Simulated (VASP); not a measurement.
Method: PBE GGA, VASP's PBE PAW potentials (set 64) (plane waves; VASP).

VASP ran on this input.

**INCAR**
```
ALGO  =  Normal
DIPOL  =  0.5 0.5 0.5
EDIFF  =  1E-6
ENCUT  =  350
GGA  =  PE
IDIPOL  =  3
ISMEAR  =  1
LASPH  =  .TRUE.
LCHARG  =  .FALSE.
LDIPOL  =  .TRUE.
LMAXMIX  =  4
LORBIT  =  11
LREAL  =  Auto
LVHAR  =  .TRUE.
LWAVE  =  .FALSE.
NELM  =  100
NELMIN  =  4
PREC  =  Normal
SIGMA  =  0.1
SYMPREC  =  1E-4
SYSTEM  =  Si on Ag
```

### POSCAR
```
Si on Ag
7.6805940
  1.0000000000   0.0000000000   0.0000000000
 -0.5000000000   0.8660253361   0.0000000000
  0.0000000000   0.0000000000   4.0803047264
Ag Si
28 24
direct
  0.0000000000   0.0000000000   0.2330676531
  0.2372502203   0.0464012110   0.3099562954
  0.1921082376   0.2398978166   0.3870002345
  0.0000000000   0.0000000000   0.4608070968
  0.1420961903   0.4291357969   0.2331219897
  0.3812710265   0.4762315442   0.3101840077
  0.3333330000   0.6666670000   0.3870157634
  0.1377124752   0.4283297140   0.4649048977
  0.2870396066   0.8579038097   0.2331219897
  0.5237684558   0.9050394823   0.3101840077
  0.4753053991   0.0974448387   0.3878027157
  0.2906172388   0.8622875248   0.4649048977
  0.4290283447   0.2870638715   0.2333827521
  0.6666670000   0.3333330000   0.3104574920
  0.6221394395   0.5246946009   0.3878027157
  0.4278683963   0.2904092000   0.4662269995
  0.5708642031   0.7129603934   0.2331219897
  0.8091509908   0.7627497797   0.3099562954
  0.7601021834   0.9522104210   0.3870002345
  0.5716702860   0.7093827612   0.4649048977
  0.7129361285   0.1419644732   0.2333827521
  0.9535987890   0.1908490092   0.3099562954
  0.9025551613   0.3778605605   0.3878027157
  0.7095908000   0.1374591963   0.4662269995
  0.8580355268   0.5709716553   0.2333827521
  0.0949605177   0.6187289735   0.3101840077
  0.0477895790   0.8078917624   0.3870002345
  0.8625408037   0.5721316037   0.4662269995
  0.3351065978   0.1717673629   0.5642363467
  0.0000000000   0.0000000000   0.5396921027
  0.1651030582   0.3330629801   0.6659313820
  0.3335379838   0.1685606915   0.6402487445
  0.0000000000   0.0000000000   0.7819527794
  0.1533877188   0.3074685343   0.7426258120
  0.3333330000   0.6666670000   0.5649560753
  0.0010177438   0.4952864843   0.5376087656
  0.1679609220   0.8348969418   0.6659313820
  0.3333330000   0.6666670000   0.6414387764
  0.0080255596   0.5042375455   0.7545312258
  0.1540818155   0.8466122812   0.7426258120
  0.8282326371   0.1633402350   0.5642363467
  0.4942687404   0.9989822562   0.5376087656
  0.6666670000   0.3333330000   0.6652072261
  0.8314393085   0.1649782923   0.6402487445
  0.4962119859   0.9919744404   0.7545312258
  0.6666670000   0.3333330000   0.7425825276
  0.8366597650   0.6648934022   0.5642363467
  0.5047135157   0.5057312596   0.5376087656
  0.6669370199   0.8320390780   0.6659313820
  0.8350217077   0.6664620162   0.6402487445
  0.4957624545   0.5037880141   0.7545312258
  0.6925314657   0.8459181845   0.7426258120
```

KPOINTS:
```
Automatic
0
Gamma
4 4 1
0 0 0
```

POTCAR, in this order: Ag Si (PBE.64 set). Program: vasp_std. Read from the step before: WAVECAR.

The resulting files:

File OSZICAR:
```
       N       E                     dE             d eps       ncg     rms          rms(c)
DAV:   1    -0.197548506665E+03   -0.19755E+03   -0.61751E-02  3084   0.610E-01    0.435E-01
DAV:   2    -0.200266196612E+03   -0.27177E+01   -0.13957E+01  3186   0.851E+00    0.474E+00
DAV:   3    -0.197531418285E+03    0.27348E+01   -0.75323E+00  3280   0.784E+00    0.257E-01
DAV:   4    -0.197534600928E+03   -0.31826E-02   -0.53550E-02  2160   0.369E-01    0.997E-02
DAV:   5    -0.197534352031E+03    0.24890E-03   -0.35949E-03  2168   0.315E-01    0.423E-02
DAV:   6    -0.197534348112E+03    0.39190E-05   -0.50968E-04  2184   0.955E-02    0.259E-02
DAV:   7    -0.197534357458E+03   -0.93463E-05   -0.71416E-05  2512   0.201E-02    0.241E-02
DAV:   8    -0.197534341608E+03    0.15850E-04   -0.56522E-05  2064   0.297E-02    0.723E-03
DAV:   9    -0.197534340399E+03    0.12083E-05   -0.51331E-06  1768   0.167E-02    0.287E-03
DAV:  10    -0.197534340600E+03   -0.20110E-06   -0.24125E-06  1336   0.652E-03
   1 F= -.19753434E+03 E0= -.19753747E+03  d E =0.938907E-02
```

### OUTCAR
```
------------------------ aborting loop because EDIFF is reached ----------------------------------------
  FORCE on cell =-STRESS in cart. coord.  units (eV):
  Direction    XX          YY          ZZ          XY          YZ          ZX
  --------------------------------------------------------------------------------------
  Total        0.8886464      0.8886463     -3.9487431     -0.0000021      0.0000000      0.0000000
  in kB        0.8892666      0.8892664     -3.9514987     -0.0000021      0.0000000      0.0000000
  external PRESSURE =      -0.7243219 kB  Pullay stress =       0.0000000 kB
  volume of cell :     1601.06
      direct lattice vectors                 reciprocal lattice vectors
     7.680594000  0.000000000  0.000000000     0.130198263  0.075170008  0.000000000
    -3.840297000  6.651589000  0.000000000     0.000000000  0.150340016  0.000000000
     0.000000000  0.000000000 31.339164000     0.000000000  0.000000000  0.031908956
 POSITION                                       TOTAL-FORCE (eV/Angst)
 -----------------------------------------------------------------------------------
      0.00000      0.00000      7.30415         0.000000      0.000000     -0.005355
      1.64403      0.30864      9.71377        -0.008114     -0.004148      0.002781
      0.55423      1.59570     12.12826        -0.003236      0.000773     -0.002246
      0.00000      0.00000     14.44131         0.000000      0.000000      0.001656
     -0.55663      2.85443      7.30585         0.015829      0.003020      0.004526
      1.09952      3.16770      9.72091        -0.000663      0.007268     -0.000819
     -0.00000      4.43439     12.12875         0.000000      0.000000     -0.014182
     -0.58720      2.84907     14.56973         0.002411     -0.004892     -0.000720
     -1.08997      5.70642      7.30585        -0.005299     -0.015219      0.004526
      0.54723      6.01995      9.72091        -0.005963     -0.004208     -0.000819
      3.27641      0.64816     12.15341        -0.001085     -0.002967      0.006585
     -1.07933      5.73558     14.56973        -0.005442      0.000358     -0.000720
      2.19278      1.90943      7.31402         0.010047     -0.011993      0.000691
      3.84030      2.21719      9.72948        -0.000000      0.000000      0.023933
      2.76342      3.49005     12.15341        -0.002027      0.002423      0.006585
      2.17103      1.93168     14.61116        -0.001774     -0.009120      0.005699
      1.64660      4.74232      7.30585        -0.010530      0.012199      0.004526
      3.28557      5.07350      9.71377         0.000465      0.009101      0.002781
      2.18127      6.33371     12.12826         0.000949     -0.003189     -0.002246
      1.66653      4.71852     14.56973         0.003031      0.004534     -0.000720
      4.93059      0.94429      7.31402         0.005363      0.014698      0.000691
      6.59129      1.26945      9.71377         0.007650     -0.004953      0.002781
      5.48106      2.51337     12.15341         0.003112      0.000544      0.006585
      4.92219      0.91432     14.61116         0.008785      0.003024      0.005699
      4.39752      3.79787      7.31402        -0.015410     -0.002705      0.000691
     -1.64675      4.11553      9.72091         0.006625     -0.003060     -0.000819
     -2.73549      5.37376     12.12826         0.002287      0.002417     -0.002246
      4.42767      3.80558     14.61116        -0.007011      0.006097      0.005699
      1.91418      1.14253     17.68270         0.000999     -0.001336     -0.006949
      0.00000      0.00000     16.91350        -0.000000      0.000000     -0.014564
     -0.01097      2.21540     20.86973        -0.002272     -0.005905      0.006856
      1.91445      1.12120     20.06486         0.004714      0.000998      0.002570
      0.00000      0.00000     24.50575        -0.000000      0.000000     -0.014185
     -0.00266      2.04515     23.27327        -0.001265     -0.006731     -0.005493
     -0.00000      4.43439     17.70525        -0.000000      0.000000     -0.008188
     -1.89423      3.29444     16.84821        -0.008688     -0.002727      0.006632
     -1.91621      5.55339     20.86973        -0.003978      0.004920      0.006856
     -0.00000      4.43439     20.10216         0.000000      0.000000     -0.015951
     -1.87478      3.35398     23.64638         0.000761     -0.002263     -0.008334
     -2.06780      5.63132     23.27327        -0.005197      0.004461     -0.005493
      5.73404      1.08647     17.68270         0.000658      0.001534     -0.006949
     -0.04011      6.64482     16.84821         0.001983      0.008887      0.006632
      3.84030      2.21719     20.84704        -0.000000      0.000000      0.010315
      5.75238      1.09737     20.06486        -0.003221      0.003584      0.002570
      0.00173      6.59821     23.64638        -0.002341      0.000472     -0.008334
      3.84030      2.21719     23.27192        -0.000000      0.000000      0.001182
      3.87266      4.42260     17.68270        -0.001657     -0.000197     -0.006949
      1.93434      3.36392     16.84821         0.006705     -0.006160      0.006632
      1.92720      5.53438     20.86973         0.006250      0.000985      0.006856
      3.85405      4.43303     20.06486        -0.001493     -0.004582      0.002570
      1.87305      3.35099     23.64638         0.001579      0.001791     -0.008334
      2.07048      5.62670     23.27327         0.006462      0.002270     -0.005493
 -----------------------------------------------------------------------------------
    total drift:                                0.000157     -0.000123     -0.015839
  FREE ENERGIE OF THE ION-ELECTRON SYSTEM (eV)
  ---------------------------------------------------
  free  energy   TOTEN  =      -197.5343406005 eV

  energy  without entropy=     -197.5437296708  energy(sigma->0) =     -197.53747029

 total charge

# of ion       s       p       d       tot
------------------------------------------
    1        0.421   0.208   9.176   9.806
    2        0.412   0.269   9.164   9.845
    3        0.416   0.281   9.152   9.848
    4        0.458   0.336   9.111   9.905
    5        0.425   0.210   9.173   9.808
    6        0.414   0.271   9.161   9.845
    7        0.411   0.273   9.157   9.841
    8        0.408   0.279   9.156   9.843
    9        0.425   0.210   9.173   9.808
   10        0.414   0.271   9.161   9.845
   11        0.411   0.272   9.160   9.843
   12        0.408   0.279   9.156   9.843
   13        0.423   0.212   9.173   9.808
   14        0.410   0.268   9.164   9.842
   15        0.411   0.272   9.160   9.843
   16        0.404   0.283   9.153   9.841
   17        0.425   0.210   9.173   9.808
   18        0.412   0.269   9.164   9.845
   19        0.416   0.281   9.152   9.848
   20        0.408   0.279   9.156   9.843
   21        0.423   0.212   9.173   9.808
   22        0.412   0.269   9.164   9.845
   23        0.411   0.272   9.160   9.843
   24        0.404   0.283   9.153   9.841
   25        0.423   0.212   9.173   9.808
   26        0.414   0.271   9.161   9.845
   27        0.416   0.281   9.152   9.848
   28        0.404   0.283   9.153   9.841
   29        0.761   0.904   0.000   1.665
   30        0.769   0.887   0.000   1.656
   31        0.763   0.905   0.000   1.668
   32        0.764   0.924   0.000   1.688
...
```
(Selected blocks of OUTCAR.)

The cell is a stack of two materials on one in-plane lattice.
